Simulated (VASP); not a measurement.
All values below come from PBE GGA with D3 dispersion (Becke-Johnson damping), VASP's PBE PAW potentials (set 64) (plane waves; VASP).

A VASP calculation is set up with these files.

KPOINTS:
```
Automatic mesh
0
Gamma
9 9 9
0 0 0
```

### INCAR
```
PREC  =  Accurate
GGA  =  PE   ! PBE
SYSTEM  =  EuS
LORBIT  =  11
EDIFF  =  1E-7
LREAL  =  F   ! projection in real space or not
LMAXMIX  =  6   ! l cut-off of mixed one-centre charges
ALGO  =  Normal   ! blocked Davidson
LWAVE  =  F
ISIF  =  2   ! forces and stress, cell fixed
NEDOS  =  601
IVDW  =  12   ! D3, Becke-Johnson
LASPH  =  T
ENCUT  =  520   ! plane-wave cut-off (eV)
LCHARG  =  T
NELM  =  100   ! most electronic steps
ISMEAR  =  -5
```

File POSCAR:
```
EuS
1.0
  0.0000000000   2.8996712958   2.8996712958
  2.8996712958   0.0000000000   2.8996712958
  2.8996712958   2.8996712958   0.0000000000
Eu S
1 1
Direct
  0.0000000000   0.0000000000   0.0000000000
  0.5000000000   0.5000000000   0.5000000000
```

POTCAR, in this order: Eu_2 S (PBE.64 set). Program: vasp_std.

The resulting files:

OUTCAR:
```
 ion  position               nearest neighbor table
   1  0.000  0.000  0.000-   2 2.90   2 2.90   2 2.90   2 2.90   2 2.90   2 2.90
   2  0.500  0.500  0.500-   1 2.90   1 2.90   1 2.90   1 2.90   1 2.90   1 2.90
  LATTYP: Found a face centered cubic cell.
 ALAT       =     5.7993425916
 Subroutine PRICEL returns:
 Original cell was already a primitive cell.
 Subroutine GETGRP returns: Found 48 space group operations
The static configuration has the point symmetry O_h .
The dynamic configuration has the point symmetry O_h .
 Subroutine INISYM returns: Found 48 space group operations
 Subroutine IBZKPT returns following result:
 Found     35 irreducible k-points:

 Following reciprocal coordinates:
            Coordinates               Weight
  0.000000  0.000000  0.000000      1.000000
  0.111111  0.000000  0.000000      8.000000
  0.222222  0.000000  0.000000      8.000000
  0.333333  0.000000  0.000000      8.000000
  0.444444  0.000000  0.000000      8.000000
  0.111111  0.111111  0.000000      6.000000
  0.222222  0.111111  0.000000     24.000000
  0.333333  0.111111  0.000000     24.000000
  0.444444  0.111111  0.000000     24.000000
...
```

OSZICAR:
```
       N       E                     dE             d eps       ncg     rms          rms(c)
DAV:   1     0.705090850255E+02    0.70509E+02   -0.59534E+03   794   0.112E+03
DAV:   2    -0.517386417648E+01   -0.75683E+02   -0.72508E+02  1162   0.298E+02
DAV:   3    -0.108006514410E+02   -0.56268E+01   -0.55603E+01  1283   0.638E+01
DAV:   4    -0.108871914313E+02   -0.86540E-01   -0.86366E-01  1220   0.675E+00
DAV:   5    -0.108885758887E+02   -0.13845E-02   -0.13839E-02  1241   0.797E-01    0.150E+01
DAV:   6    -0.106049198212E+02    0.28366E+00   -0.84243E-01  1236   0.568E+00    0.103E+01
DAV:   7    -0.106216204767E+02   -0.16701E-01   -0.18493E-01  1321   0.293E+00    0.301E+00
DAV:   8    -0.106223085170E+02   -0.68804E-03   -0.27510E-02  1218   0.115E+00    0.117E-01
DAV:   9    -0.106226344560E+02   -0.32594E-03   -0.77688E-04  1000   0.244E-01    0.112E-01
DAV:  10    -0.106229371020E+02   -0.30265E-03   -0.45872E-04   972   0.160E-01    0.731E-02
DAV:  11    -0.106229282479E+02    0.88541E-05   -0.66031E-05  1289   0.597E-02    0.202E-02
DAV:  12    -0.106229290979E+02   -0.85006E-06   -0.27910E-06   967   0.140E-02    0.141E-02
DAV:  13    -0.106229291228E+02   -0.24880E-07   -0.60748E-07  1324   0.696E-03
   1 F= -.11340148E+02 E0= -.11340148E+02  d E =0.000000E+00
```

File OUTCAR:
```
------------------------ aborting loop because EDIFF is reached ----------------------------------------
 Edisp (eV)   -0.71722
  FORCE on cell =-STRESS in cart. coord.  units (eV):
  Direction    XX          YY          ZZ          XY          YZ          ZX
  --------------------------------------------------------------------------------------
  Total      -0.00220    -0.00220    -0.00220    -0.00000    -0.00000     0.00000
  in kB      -0.07243    -0.07243    -0.07243    -0.00000    -0.00000     0.00000
  external pressure =       -0.07 kB  Pullay stress =        0.00 kB
  volume of cell :       48.76
      direct lattice vectors                 reciprocal lattice vectors
     0.000000000  2.899671296  2.899671296    -0.172433338  0.172433338  0.172433338
     2.899671296  0.000000000  2.899671296     0.172433338 -0.172433338  0.172433338
     2.899671296  2.899671296  0.000000000     0.172433338  0.172433338 -0.172433338
  FREE ENERGIE OF THE ION-ELECTRON SYSTEM (eV)
  ---------------------------------------------------
  free  energy   TOTEN  =       -11.3401479293 eV

  energy  without entropy=      -11.3401479293  energy(sigma->0) =      -11.34014793

 total charge

# of ion       s       p       d       tot
------------------------------------------
    1        0.281   6.681   0.737   7.698
    2        1.318   2.481   0.000   3.800
--------------------------------------------------
tot          1.599   9.162   0.737  11.498
```
(Selected blocks of OUTCAR.)

The 4f electrons are frozen in the core of the lanthanide potential, so 4f levels, which can set the real gap, and their magnetism are missing.

The compound is EuS in the rock salt structure. It was relaxed first, which changed the volume by -8 %.
